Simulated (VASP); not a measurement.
Data:

```xyz
2
Lattice="4.9540 0.0000 0.0000 -2.4770 4.2903 0.0000 0.0000 0.0000 12.0522" Properties=species:S:1:pos:R:3 pbc="T T T"
Te     2.4770     1.4301     6.3907
Te     0.0000     2.8602     5.6615
```

These are r2SCAN meta-GGA, VASP's PBE PAW potentials (set 64) (plane waves; VASP) values and carry that method's errors. Run with 400 eV cut-off, 7×7×1 Γ-centred mesh, tetrahedra with Blöchl corrections, potentials Te.

The cell holds a wide vacuum, so values per volume refer to the whole cell.  Unless said otherwise, spin-orbit coupling is left out, though it shifts the bands of the heavy elements here.

Tabulate the total density of states (states/eV per cell) against energy (eV; zero at the valence-band maximum or, without a gap, the Fermi level).

(E (eV), DOS (states/eV)): (-9.90, 0.65); (-9.58, 0.54); (-9.25, 0.44); (-8.92, 0.29); (-8.48, 0.00); (-8.16, 0.00); (-7.83, 0.00); (-7.50, 0.00); (-7.17, 0.00); (-6.85, 0.00); (-6.52, 0.00); (-6.19, 0.00); (-5.75, 0.00); (-5.43, 0.00); (-5.10, 0.75); (-4.77, 2.09); (-4.44, 1.87); (-4.12, 1.04); (-3.79, 2.75); (-3.46, 2.61); (-3.02, 1.07); (-2.69, 0.07); (-2.37, 0.44); (-2.04, 1.53); (-1.71, 5.61); (-1.38, 0.00); (-1.06, 2.55); (-0.73, 1.55); (-0.29, 0.83); (0.04, 0.00); (0.36, 0.89); (0.69, 1.29); (1.02, 3.34); (1.35, 1.65); (1.67, 1.43); (2.00, 1.21); (2.44, 1.88); (2.77, 0.00); (3.09, 0.00); (3.42, 0.00)
The zero at 0.04 eV is no true gap: bands along the high-symmetry lines show the sheet to be metallic, which the coarse 7×7×1 mesh misses. The same mesh leaves the curve's fine shape unconverged: narrow dips and peaks, such as the zero at -1.38 eV, may be artefacts, and only the broad bands should be trusted.
Within 2 eV below the Fermi level the largest weight inside VASP's projection spheres is Te p.

The cell is a sheet with vacuum, built from a generated structure.
